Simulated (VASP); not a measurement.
Input:

```xyz
4
Lattice="4.3907 0.0000 0.0000 0.0000 2.7405 0.0000 0.0000 0.0000 4.7724" Properties=species:S:1:pos:R:3 pbc="T T T"
Ir     1.0977     1.3703     3.2250
Ir     3.2931     1.3703     1.5474
Mo     1.0977     0.0000     0.8142
Mo     3.2931     0.0000     3.9582
```

The numbers are results of LDA (Ceperley-Alder, Perdew-Zunger), VASP's LDA PAW potentials (set 64) (plane waves; VASP), not measurements. Run with 530 eV cut-off, 6×10×6 Γ-centred mesh, first-order Methfessel-Paxton smearing of 0.10 eV, potentials Ir Mo_sv.

Finite-difference elastic constants of metals are sensitive to mesh and smearing; shear constants can be off by tens of GPa.

Give the elastic stiffness tensor with the ions relaxed (GPa, in the frame of the cell).

```
     xx   yy   zz   yz   xz   xy
--  ---  ---  ---  ---  ---  ---
xx  652  210  226  0.0  0.0  0.0
yy  210  660  196  0.0  0.0  0.0
zz  226  196  616  0.0  0.0  0.0
yz  0.0  0.0  0.0  163  0.0  0.0
xz  0.0  0.0  0.0  0.0  163  0.0
xy  0.0  0.0  0.0  0.0  0.0  196
```

Estimate the Hill bulk modulus, Hill shear modulus, Young's modulus, Poisson's ratio.

The Hill bulk modulus is 354 GPa and the Hill shear modulus comes out as 189 GPa. The Young's modulus is 481 GPa and the Poisson's ratio is 0.274.

The structure comes from a measured MoIr entry (Pmma) of the Crystallography Open Database, whose conditions weren't checked. It was relaxed first.
